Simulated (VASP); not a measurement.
VASP ran on this input.

INCAR:
```
SYSTEM = Ni
PREC = Accurate
ENCUT = 400
EDIFF = 1E-6
NELM = 100
ALGO = Normal
LREAL = .FALSE.
LASPH = .TRUE.
ISMEAR = 1
SIGMA = 0.1
GGA = PE
LMAXMIX = 4
MAGMOM = 0 0 0.8
LORBIT = 10
LWAVE = .FALSE.
LCHARG = .FALSE.
ISIF = 2
LSORBIT = .TRUE.
GGA_COMPAT = .FALSE.
```

POSCAR:
```
Ni
1
    0.0000000000     1.7600000000     1.7600000000
    1.7600000000     0.0000000000     1.7600000000
    1.7600000000     1.7600000000     0.0000000000
Ni
1
Direct
  0.0000000000   0.0000000000   0.0000000000
```

KPOINTS:
```
Automatic mesh
0
Gamma
13 13 13
0 0 0
```

POTCAR, in this order: Ni (PBE.64 set). Program: vasp_std.

Output of the run:

**standard output**
```
 POSCAR found type information on POSCAR Ni
 POSCAR found :  1 types and       1 ions
 Reading from existing POTCAR

 -----------------------------------------------------------------------------
|                                                                             |
|     EEEEEEE  RRRRRR   RRRRRR   OOOOOOO  RRRRRR      ###     ###     ###     |
|     E        R     R  R     R  O     O  R     R     ###     ###     ###     |
|     E        R     R  R     R  O     O  R     R     ###     ###     ###     |
|     EEEEE    RRRRRR   RRRRRR   O     O  RRRRRR       #       #       #      |
|     E        R   R    R   R    O     O  R   R                               |
|     E        R    R   R    R   O     O  R    R      ###     ###     ###     |
|     EEEEEEE  R     R  R     R  OOOOOOO  R     R     ###     ###     ###     |
|                                                                             |
|     ERROR: Noncollinear calculations require that VASP is compiled          |
|     without the flag -DNGXhalf and-DNGZhalf.                                |
|     You probably tried to run a noncollinear calculation                    |
|     (LNONCOLLINEAR=T) with the executable vasp_std. Use vasp_ncl            |
|     instead!                                                                |
|                                                                             |
|       ---->  I REFUSE TO CONTINUE WITH THIS SICK JOB ... BYE!!! <----       |
|                                                                             |
 -----------------------------------------------------------------------------
```

**Question.** Read input and log: which fault does this run have?
A) POTCAR lists the elements in another order than POSCAR
B) LSORBIT needs the non-collinear program vasp_ncl
C) a line-mode KPOINTS file was used for a self-consistent run
D) the lattice was typed in bohr, and VASP reads ångström

**Answer.** B, LSORBIT needs the non-collinear program vasp_ncl. VASP stops with an error: ERROR: Noncollinear calculations require that VASP is compiled without the flag -DNGXhalf and-DNGZhalf. You probably tried to run a noncollinear calculation (LNONCOLLINEAR=T) with the executable vasp_std. Use vasp_ncl instead! ----> I REFUSE TO CONTINUE WITH THIS SICK JOB ... BYE!!! <----

To mend it, run vasp_ncl.

The mended run (PBE GGA with spin-orbit coupling, plane waves, VASP's PBE PAW potentials (set 64)) converges, and its OSZICAR ends with
```
   1 F= -.54838285E+01 E0= -.54839245E+01  d E =0.287942E-03  mag=     0.0000     0.0000     0.6233
```

The compound is Ni in the fcc structure. The cell was not relaxed at this level. The mended run is non-collinear and magnetic: it starts from a moment of 0.8 μB along z and ends with 0.6233 μB per cell along z.
